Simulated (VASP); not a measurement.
Output of a VASP run:

OSZICAR:
```
       N       E                     dE             d eps       ncg     rms          rms(c)
DAV:   1     0.897472722324E+02    0.89747E+02   -0.77150E+03 12128   0.110E+03
DAV:   2    -0.182372679202E+02   -0.10798E+03   -0.10164E+03 14236   0.302E+02
DAV:   3    -0.227485226295E+02   -0.45113E+01   -0.44350E+01 17272   0.560E+01
DAV:   4    -0.229185445293E+02   -0.17002E+00   -0.16993E+00 15844   0.106E+01
DAV:   5    -0.229227371139E+02   -0.41926E-02   -0.41920E-02 17432   0.143E+00    0.209E+01
DAV:   6    -0.195920042102E+02    0.33307E+01   -0.16504E+01 13720   0.281E+01    0.794E+00
DAV:   7    -0.194645932403E+02    0.12741E+00   -0.76346E-01 14628   0.692E+00    0.578E+00
DAV:   8    -0.194563024294E+02    0.82908E-02   -0.13391E-01 13292   0.342E+00    0.139E+00
DAV:   9    -0.194525483615E+02    0.37541E-02   -0.28576E-02 15636   0.114E+00    0.452E-01
DAV:  10    -0.194528382718E+02   -0.28991E-03   -0.19014E-03 13680   0.556E-01    0.328E-01
DAV:  11    -0.194526875047E+02    0.15077E-03   -0.56975E-04 13676   0.195E-01    0.177E-02
DAV:  12    -0.194526854337E+02    0.20710E-05   -0.10442E-05 18320   0.355E-02    0.106E-02
DAV:  13    -0.194526851349E+02    0.29885E-06   -0.28168E-07  8000   0.582E-03
   1 F= -.19452685E+02 E0= -.19451703E+02  d E =-.196447E-02
```

File OUTCAR:
```
------------------------ aborting loop because EDIFF is reached ----------------------------------------
  FORCE on cell =-STRESS in cart. coord.  units (eV):
  Direction    XX          YY          ZZ          XY          YZ          ZX
  --------------------------------------------------------------------------------------
  Total       -0.1648799     -0.1271985     -0.1702982     -0.0287847     -0.0265416     -0.0184181
  in kB      -10.0944339     -7.7874676    -10.4261554     -1.7622863     -1.6249543     -1.1276120
  external PRESSURE =      -9.4360190 kB  Pullay stress =       0.0000000 kB
  volume of cell :       26.17
      direct lattice vectors                 reciprocal lattice vectors
     0.000000000  2.356435000  2.356435000    -0.212184932  0.212184932  0.212184932
     2.356435000  0.000000000  2.356435000     0.212184932 -0.212184932  0.212184932
     2.356435000  2.356435000  0.000000000     0.212184932  0.212184932 -0.212184932
 POSITION                                       TOTAL-FORCE (eV/Angst)
 -----------------------------------------------------------------------------------
      4.69707      4.69075      4.69828         0.211497      0.291258      0.195870
      2.37223      2.37856      2.37102        -0.211497     -0.291258     -0.195870
 -----------------------------------------------------------------------------------
    total drift:                               -0.000037     -0.000043     -0.000036
  FREE ENERGIE OF THE ION-ELECTRON SYSTEM (eV)
  ---------------------------------------------------
  free  energy   TOTEN  =       -19.4526851349 eV

  energy  without entropy=      -19.4507206621  energy(sigma->0) =      -19.45170290
```
(Selected blocks of OUTCAR.)

### POSCAR
```
ZrC
1
    0.0000000000     2.3564350000     2.3564350000
    2.3564350000     0.0000000000     2.3564350000
    2.3564350000     2.3564350000     0.0000000000
Zr C
1 1
Direct
 -0.0044370000  -0.0017530000  -0.0049520000
  0.5044370000   0.5017530000   0.5049520000
```

Problem. Write an INCAR and KPOINTS that could have produced this output.

Solution. Several could match; the one computed here: the input of the run itself, PBE GGA, plane waves, VASP's PBE PAW potentials (set 64).

### INCAR
```
ALGO=Normal
EDIFF=1E-6
ENCUT=400
GGA=PE
ISIF=2
ISMEAR=0
LASPH=.True.
LCHARG=.False.
LMAXMIX=4
LREAL=.False.
LWAVE=.False.
NELM=100
PREC=Accurate
SIGMA=0.1
SYSTEM=ZrC
```

KPOINTS:
```
K-points
0
G
 10 10 10
0 0 0
```

POTCAR, in this order: Zr_sv C (PBE.64 set). Program: vasp_std.

At this cut-off the stress carries a Pulay error, which pulls relaxed volumes low.

The structure comes from a computed database's ZrC entry; how it stands against other phases isn't given here. The cell was not relaxed at this level, atoms are displaced from their ideal sites.
